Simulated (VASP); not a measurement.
Level of theory: r2SCAN meta-GGA, VASP's PBE PAW potentials (set 64) (plane waves; VASP).

The input files of a VASP run:

**POSCAR**
```
MnSb
1
    2.0713699477    -3.5877180727    -0.0000000000
    2.0713699477     3.5877180727    -0.0000000000
   -0.0000000000     0.0000000000     5.7187187505
Mn Sb
2 2
Direct
  0.0000000000   0.0000000000   0.5000000000
  0.0000000000   0.0000000000   0.0000000000
  0.3333330000   0.6666670000   0.2500000000
  0.6666670000   0.3333330000   0.7500000000
```

**KPOINTS**
```
Automatic mesh
0
Gamma
8 8 5
0 0 0
```

### INCAR
```
ALGO=Normal
EDIFF=1E-6
EDIFFG=-0.02
ENCUT=400
IBRION=2
ISIF=3
ISMEAR=1
ISPIN=2
LASPH=.TRUE.
LCHARG=.FALSE.
LMAXMIX=4
LMIXTAU=.TRUE.
LORBIT=10
LREAL=.FALSE.
LWAVE=.FALSE.
MAGMOM=3.8 3.8 -0.2 -0.2
METAGGA=R2SCAN
NELM=100
NSW=60
PREC=Accurate
SIGMA=0.1
SYSTEM=MnSb
```

POTCAR, in this order: Mn_pv Sb (PBE.64 set). Program: vasp_std.

The resulting files:

File OUTCAR:
```
 ion  position               nearest neighbor table
   1  0.000  0.000  0.500-   3 2.79   4 2.79   4 2.79   3 2.79   4 2.79   3 2.79   2 2.86   2 2.86
  LATTYP: Found a hexagonal cell.
 ALAT       =     4.1427399664
 C/A-ratio  =     1.3804194318
 Subroutine PRICEL returns:
 Original cell was already a primitive cell.
 Subroutine GETGRP returns: Found 24 space group operations
The static configuration has the point symmetry D_3d.
 The point group associated with its full space group is D_6h.
The dynamic configuration has the point symmetry D_3d.
The overall configuration has the point symmetry D_3d.
 Subroutine INISYM returns: Found 24 space group operations
 Subroutine IBZKPT returns following result:
 Found     30 irreducible k-points:

 Following reciprocal coordinates:
            Coordinates               Weight
  0.000000  0.000000  0.000000      1.000000
  0.125000 -0.000000  0.000000      6.000000
  0.250000 -0.000000  0.000000      6.000000
  0.375000 -0.000000  0.000000      6.000000
  0.500000 -0.000000  0.000000      3.000000
  0.125000  0.125000  0.000000      6.000000
  0.250000  0.125000  0.000000     12.000000
  0.375000  0.125000  0.000000     12.000000
  0.250000  0.250000  0.000000      6.000000
  0.375000  0.250000  0.000000      6.000000
  0.000000  0.000000  0.200000      2.000000
  0.125000 -0.000000  0.200000     12.000000
  0.250000 -0.000000  0.200000     12.000000
  0.375000 -0.000000  0.200000     12.000000
  0.500000 -0.000000  0.200000      6.000000
  0.125000  0.125000  0.200000     12.000000
  0.250000  0.125000  0.200000     24.000000
  0.375000  0.125000  0.200000     24.000000
  0.250000  0.250000  0.200000     12.000000
  0.375000  0.250000  0.200000     12.000000
  0.000000  0.000000  0.400000      2.000000
  0.125000 -0.000000  0.400000     12.000000
...
```

OSZICAR:
```
       N       E                     dE             d eps       ncg     rms          rms(c)
DAV:   1     0.220887858583E+03    0.22089E+03   -0.17433E+04  3664   0.117E+03
DAV:   2    -0.733849044913E+02   -0.29427E+03   -0.28385E+03  3256   0.352E+02
DAV:   3    -0.886293924627E+02   -0.15244E+02   -0.14861E+02  3694   0.887E+01
DAV:   4    -0.889538937953E+02   -0.32450E+00   -0.32332E+00  3464   0.126E+01
DAV:   5    -0.889606289178E+02   -0.67351E-02   -0.67344E-02  3578   0.213E+00    0.147E+01
DAV:   6    -0.854930879127E+02    0.34675E+01   -0.30765E+01  3368   0.616E+01    0.181E+01
DAV:   7    -0.821802346205E+02    0.33129E+01   -0.59276E+00  3246   0.295E+01    0.615E+00
DAV:   8    -0.818762922334E+02    0.30394E+00   -0.83976E-01  3322   0.642E+00    0.379E+00
DAV:   9    -0.817529089617E+02    0.12338E+00   -0.33517E-01  3332   0.448E+00    0.172E+00
DAV:  10    -0.819486029107E+02   -0.19569E+00   -0.11168E-01  3216   0.276E+00    0.741E-01
DAV:  11    -0.819856827767E+02   -0.37080E-01   -0.22086E-02  3404   0.992E-01    0.261E-01
DAV:  12    -0.819934416858E+02   -0.77589E-02   -0.56486E-03  3274   0.492E-01    0.117E-01
DAV:  13    -0.819942505337E+02   -0.80885E-03   -0.70711E-04  3376   0.155E-01    0.665E-02
DAV:  14    -0.819942973241E+02   -0.46790E-04   -0.11002E-04  3252   0.779E-02    0.423E-02
DAV:  15    -0.819942777501E+02    0.19574E-04   -0.92677E-05  3198   0.636E-02    0.259E-02
DAV:  16    -0.819943155039E+02   -0.37754E-04   -0.70719E-06  3336   0.242E-02    0.163E-02
DAV:  17    -0.819943334339E+02   -0.17930E-04   -0.98889E-06  3208   0.221E-02    0.296E-03
DAV:  18    -0.819943446596E+02   -0.11226E-04   -0.16653E-06  2290   0.889E-03    0.146E-03
DAV:  19    -0.819943430421E+02    0.16175E-05   -0.10737E-07  1626   0.236E-03    0.485E-04
DAV:  20    -0.819943435056E+02   -0.46343E-06   -0.19986E-08  1624   0.999E-04
   1 F= -.81994344E+02 E0= -.81994382E+02  d E =-.819943E+02  mag=     7.2520
       N       E                     dE             d eps       ncg     rms          rms(c)
DAV:   1    -0.819964431750E+02   -0.21001E-02   -0.41725E-02  3242   0.199E+00    0.422E-01
DAV:   2    -0.819952733403E+02    0.11698E-02   -0.10103E-02  3342   0.128E+00    0.415E-01
DAV:   3    -0.819946370743E+02    0.63627E-03   -0.12523E-03  3380   0.444E-01    0.950E-02
DAV:   4    -0.819945618515E+02    0.75223E-04   -0.33147E-04  3560   0.116E-01    0.553E-02
DAV:   5    -0.819944894496E+02    0.72402E-04   -0.12289E-04  3442   0.118E-01    0.224E-02
DAV:   6    -0.819945077821E+02   -0.18332E-04   -0.88537E-06  3138   0.214E-02    0.126E-02
DAV:   7    -0.819945175734E+02   -0.97913E-05   -0.21102E-06  2706   0.104E-02    0.485E-03
DAV:   8    -0.819945225364E+02   -0.49630E-05   -0.22467E-07  1594   0.440E-03    0.152E-03
DAV:   9    -0.819945250831E+02   -0.25466E-05   -0.87102E-08  1590   0.238E-03    0.814E-04
DAV:  10    -0.819945251104E+02   -0.27321E-07   -0.33253E-08  1580   0.150E-03
   2 F= -.81994525E+02 E0= -.81994513E+02  d E =-.181605E-03  mag=     7.2598
```

### OUTCAR
```
------------------------ aborting loop because EDIFF is reached ----------------------------------------
  FORCE on cell =-STRESS in cart. coord.  units (eV):
  Direction    XX          YY          ZZ          XY          YZ          ZX
  --------------------------------------------------------------------------------------
  Total       -0.0312328     -0.0312328      0.0712017      0.0000000      0.0000000     -0.0000000
  in kB       -0.5878363     -0.5878363      1.3400940      0.0000000      0.0000000     -0.0000000
  external PRESSURE =       0.0548071 kB  Pullay stress =       0.0000000 kB
  volume of cell :       85.13
      direct lattice vectors                 reciprocal lattice vectors
     2.071093447 -3.587239160  0.000000000     0.241418368 -0.139382957  0.000000000
     2.071093447  3.587239160 -0.000000000     0.241418368  0.139382957 -0.000000000
     0.000000000  0.000000000  5.728956223    -0.000000000  0.000000000  0.174551866
 POSITION                                       TOTAL-FORCE (eV/Angst)
 -----------------------------------------------------------------------------------
      4.14219      0.00000      2.86448        -0.000000     -0.000000     -0.000000
      4.14219      0.00000      5.72896        -0.000000     -0.000000     -0.000000
      2.07109      1.19575      1.43224         0.000000      0.000000     -0.000000
      2.07109     -1.19575      4.29672        -0.000000     -0.000000      0.000000
 -----------------------------------------------------------------------------------
    total drift:                                0.000000      0.000000      0.000000
  FREE ENERGIE OF THE ION-ELECTRON SYSTEM (eV)
  ---------------------------------------------------
  free  energy   TOTEN  =       -81.9945251104 eV

  energy  without entropy=      -81.9944874919  energy(sigma->0) =      -81.99451257

 total charge

# of ion       s       p       d       tot
------------------------------------------
    1        0.297   6.227   4.983  11.506
    2        0.297   6.227   4.983  11.506
    3        1.126   1.316   0.040   2.482
    4        1.126   1.316   0.040   2.482
--------------------------------------------------
tot          2.846  15.084  10.046  27.976

 magnetization (x)

# of ion       s       p       d       tot
------------------------------------------
    1        0.042   0.032   3.701   3.775
    2        0.042   0.032   3.701   3.775
    3        0.012  -0.203   0.004  -0.187
    4        0.012  -0.203   0.004  -0.187
--------------------------------------------------
tot          0.108  -0.341   7.410   7.177

 reached required accuracy - stopping structural energy minimisation
```
(Selected blocks of OUTCAR.)

### CONTCAR
```
MnSb
   1.00000000000000
     2.0710934474952136   -3.5872391602641645    0.0000000000000000
     2.0710934474952136    3.5872391602641645   -0.0000000000000000
     0.0000000000000000    0.0000000000000000    5.7289562225203010
  Mn              Sb
     2     2
Direct
     1.0000000000000000    1.0000000000000000    0.5000000000000000
     1.0000000000000000    1.0000000000000000    1.0000000000000000
     0.3333330000000032    0.6666669999999968    0.2500000000000000
     0.6666669999999968    0.3333330000000032    0.7500000000000000
```

The compound is MnSb in the NiAs type structure. This run relaxes it. Symmetry was kept, so distortions that lower it aren't found. The start is the result of an earlier pass.
